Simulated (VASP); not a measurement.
# LuSi2Ru2: relaxation of cell and atoms with PBEsol

LuSi2Ru2:

```
CELL_PARAMETERS angstrom
0.00000 4.05841 0.00000
4.05841 0.00000 0.00000
2.02921 2.02921 -4.98055
ATOMIC_POSITIONS crystal
Si 0.36200 0.36200 0.27600
Si 0.63800 0.63800 0.72400
Lu 0.00000 0.00000 0.00000
Ru 0.75000 0.25000 0.50000
Ru 0.25000 0.75000 0.50000
```

* Program: VASP 6.6.1
* Task: relaxation of cell and atoms
* Functional: PBEsol
* Potentials or basis: VASP PAW PBE potentials, release 64 (Si, Lu, Ru_pv)
* Cutoff: 600 eV
* k mesh: 5 × 5 × 5
* Occupations: fermi-dirac, width 0.1 eV
* Spin: no spin polarisation
* Dipole correction: no
* Further INCAR settings: ALGO = Normal; EDIFF = 1e-06; IBRION = 2; EDIFFG = -0.01; NSW = 60; ISIF = 3

| Property | Result |
| --- | --- |
| Relaxed volume | 15.90 Å³/atom |
| Relaxed cell | a = 4.106 Å, b = 4.106 Å, c = 5.539 Å, α = 68.24°, β = 68.24°, γ = 90.00° |
| Space group after relaxing (to 0.05 Å) | I4/mmm (No. 139) |
| Energy gained by relaxing | 57.2 meV/atom |
| Ionic steps | 14 |
| Pressure after relaxing | 0.0 GPa |
| Largest force after relaxing | 0.004 eV/Å |

Forces in eV/Å, atoms in the order of the input:
```
Si   0.000  0.000  0.004
Si   0.000  0.000 -0.004
Lu   0.000  0.000  0.000
Ru   0.000  0.000  0.000
Ru   0.000  0.000  0.000
```

Step by step:
| step | energy change (eV) | largest force (eV/Å) | pressure (GPa) | volume (Å³) |
| --- | --- | --- | --- | --- |
| 1 | 0.0000 | 1.3632 | 0.14 | 82.03 |
| 2 | -0.2394 | 0.2161 | -4.61 | 82.10 |
| 3 | -0.2430 | 0.0463 | -5.03 | 82.10 |
| 4 | -0.1758 | 0.3170 | 8.11 | 76.04 |
| 5 | -0.2829 | 0.0067 | -0.49 | 79.72 |
| 6 | -0.2829 | 0.0088 | -0.42 | 79.67 |
| 7 | -0.2852 | 0.1175 | 0.15 | 79.52 |
| 8 | -0.2852 | 0.1086 | 0.20 | 79.53 |
| 9 | -0.2857 | 0.0416 | -0.31 | 79.68 |
| 10 | -0.2857 | 0.0444 | -0.33 | 79.68 |
| 11 | -0.2860 | 0.0070 | 0.12 | 79.45 |
| 12 | -0.2860 | 0.0097 | 0.00 | 79.52 |
| 13 | -0.2860 | 0.0105 | -0.04 | 79.52 |
| 14 | -0.2861 | 0.0040 | -0.04 | 79.51 |

Final structure:
```yaml
crystal:
  lattice:
    - [0.00000, 4.10576, 0.00000]
    - [4.10576, 0.00000, 0.00000]
    - [2.05288, 2.05288, -4.71665]
  atoms:
    - { symbol: Si, position: [0.37128, 0.37128, 0.25745] }
    - { symbol: Si, position: [0.62872, 0.62872, 0.74255] }
    - { symbol: Lu, position: [0.00000, 0.00000, 0.00000] }
    - { symbol: Ru, position: [0.75000, 0.25000, 0.50000] }
    - { symbol: Ru, position: [0.25000, 0.75000, 0.50000] }
```

Levels at points of the mesh, in eV from the Fermi level:
| k point | band 28 | band 29 | band 30 | band 31 | band 32 | band 33 |
| --- | --- | --- | --- | --- | --- | --- |
| (0.00, 0.00, 0.00) | -0.66 | -0.24 | -0.24 | -0.13 | 0.18 | 1.60 |

Wall time 5.5 min on 1 thread of Intel(R) Xeon(R) 6975P-C (Granite Rapids), on a shared host, peak memory 0.28 GiB.

Caveat: the PAW data sets were made with another functional, which shifts forces and pressure a little; spin-orbit coupling is left out, which moves the levels of the heavy elements.
